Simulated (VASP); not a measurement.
Output of a VASP run:

File OSZICAR:
```
       N       E                     dE             d eps       ncg     rms          rms(c)
DAV:   1    -0.948579371496E+02   -0.94858E+02   -0.13386E-04  3035   0.155E-01    0.222E-02
DAV:   2    -0.948579926403E+02   -0.55491E-04   -0.76645E-04  3158   0.488E-01    0.688E-02
DAV:   3    -0.948579203302E+02    0.72310E-04   -0.21818E-04  3062   0.275E-01    0.257E-02
DAV:   4    -0.948579229316E+02   -0.26014E-05   -0.18157E-04  3047   0.162E-01    0.102E-02
DAV:   5    -0.948579215329E+02    0.13987E-05   -0.14227E-05  1803   0.628E-02    0.117E-02
DAV:   6    -0.948579218046E+02   -0.27171E-06   -0.27392E-06  1264   0.239E-02
   1 F= -.94857922E+02 E0= -.94856633E+02  d E =-.386582E-02
```

OUTCAR:
```
------------------------ aborting loop because EDIFF is reached ----------------------------------------
  FORCE on cell =-STRESS in cart. coord.  units (eV):
  Direction    XX          YY          ZZ          XY          YZ          ZX
  --------------------------------------------------------------------------------------
  Total       -8.0592148     -6.0651147     -0.1422037      0.0000000      0.0000000     -0.0000000
  in kB      -42.0832376    -31.6705373     -0.7425530      0.0000000      0.0000000     -0.0000000
  external PRESSURE =     -24.8321093 kB  Pullay stress =       0.0000000 kB
  volume of cell :      306.83
      direct lattice vectors                 reciprocal lattice vectors
     4.485905648  0.000000000  0.000000000     0.222920426  0.000000000  0.000000000
     0.000000000  2.772389485  0.000000000     0.000000000  0.360699680  0.000000000
     0.000000000  0.000000000 24.671172586     0.000000000  0.000000000  0.040533136
 POSITION                                       TOTAL-FORCE (eV/Angst)
 -----------------------------------------------------------------------------------
      1.12148      1.38619      9.12894         0.000000     -0.000000      0.007320
      3.36443      0.00000      8.45945        -0.000000     -0.000000      0.003021
      1.12148      0.00000     11.50431         0.000000     -0.000000      0.010443
      3.36443      1.38619     10.73272        -0.000000     -0.000000      0.003481
      1.12148      1.38619     13.93845        -0.000000      0.000000     -0.003481
      3.36443      0.00000     13.16686        -0.000000     -0.000000     -0.010443
      1.12148      0.00000     16.21172        -0.000000     -0.000000     -0.003021
      3.36443      1.38619     15.54223        -0.000000      0.000000     -0.007320
 -----------------------------------------------------------------------------------
    total drift:                                0.000000     -0.000000      0.000000
  FREE ENERGIE OF THE ION-ELECTRON SYSTEM (eV)
  ---------------------------------------------------
  free  energy   TOTEN  =       -94.8579218046 eV

  energy  without entropy=      -94.8540559877  energy(sigma->0) =      -94.85663320

 total charge

# of ion       s       p       d       tot
------------------------------------------
    1        0.626   0.586   4.765   5.976
    2        0.630   0.478   4.793   5.901
    3        0.608   0.663   4.820   6.091
    4        0.627   0.680   4.829   6.136
    5        0.627   0.680   4.829   6.136
    6        0.608   0.663   4.820   6.091
    7        0.630   0.478   4.793   5.901
    8        0.626   0.586   4.765   5.976
--------------------------------------------------
tot          4.983   4.812  38.414  48.210
```
(Selected blocks of OUTCAR.)

File POSCAR:
```
Re(100) slab
1
    4.4859056480     0.0000000000     0.0000000000
    0.0000000000     2.7723894845     0.0000000000
    0.0000000000     0.0000000000    24.6711725858
Re
8
Direct
  0.2500000000   0.5000000000   0.3700245164
  0.7500000000   0.0000000000   0.3428881641
  0.2500000000   0.0000000000   0.4663059361
  0.7500000000   0.5000000000   0.4350307699
  0.2500000000   0.5000000000   0.5649692301
  0.7500000000   0.0000000000   0.5336940639
  0.2500000000   1.0000000000   0.6571118359
  0.7500000000   0.5000000000   0.6299754836
```

Problem. Reconstruct the remaining input files.

Solution. One answer among several that fit: the input of the run itself, PBE GGA, plane waves, VASP's PBE PAW potentials (set 64).

### KPOINTS
```
Automatic mesh
0
Gamma
6 10 1
0 0 0
```

**INCAR**
```
! general
SYSTEM =Re(100) slab
PREC   =Normal
ENCUT  =400   ! plane-wave cut-off (eV)
LREAL  =.False.
LASPH  =.True.

! electronic loop
EDIFF  =1E-6   ! SCF stop (eV)
NELM   =100
NELMIN =4
ALGO   =Normal   ! blocked Davidson
LMAXMIX=6   ! l cut-off of mixed one-centre charges

! smearing
ISMEAR =1   ! Methfessel-Paxton
SIGMA  =0.1   ! width (eV)

! functional
GGA    =PE   ! PBE

! output
LWAVE  =.False.
LCHARG =.False.
LORBIT =11
LVHAR  =.True.

! other
LDIPOL =.True.
IDIPOL =3
DIPOL  =0.5 0.5 0.5
```

POTCAR, in this order: Re (PBE.64 set). Program: vasp_std. Read from the step before: WAVECAR.

The cell is a thin slab with vacuum, built from Re (hcp): (100) face. VASP warned that the highest band is occupied, so more bands are needed.
